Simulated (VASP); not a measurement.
Given:

```
HgSe
1.0
    0.00000     3.08018     3.08018
    3.08018     0.00000     3.08018
    3.08018     3.08018     0.00000
Hg Se
1 1
Direct
  0.00000   0.00000   0.00000
  0.25000   0.25000   0.25000
```

These are MS2 meta-GGA, VASP's PBE PAW potentials (set 64) (plane waves; VASP 6.6.1) values and carry that method's errors. Numerical set-up: 520 eV cut-off, 9×9×9 Γ-centred mesh, first-order Methfessel-Paxton smearing of 0.10 eV, potentials Hg Se.

Unless said otherwise, spin-orbit coupling is left out, though it shifts the bands of the heavy elements here.

**Question.** Predict the energy per atom (σ→0), band gap (on the k-mesh) with the smallest direct gap where there is one.

**Answer.** 
| Property | Result |
|---|---|
| band gap (on the k-mesh) | none (metal, semimetal or under 0.01 eV) |
| energy per atom (σ→0) | 691.0 kJ/mol of atoms |

Total energies compare only between runs with the same potentials, cut-off and functional.

The compound is HgSe in the zinc blende structure. It was relaxed first. The start is the result of an earlier pass.
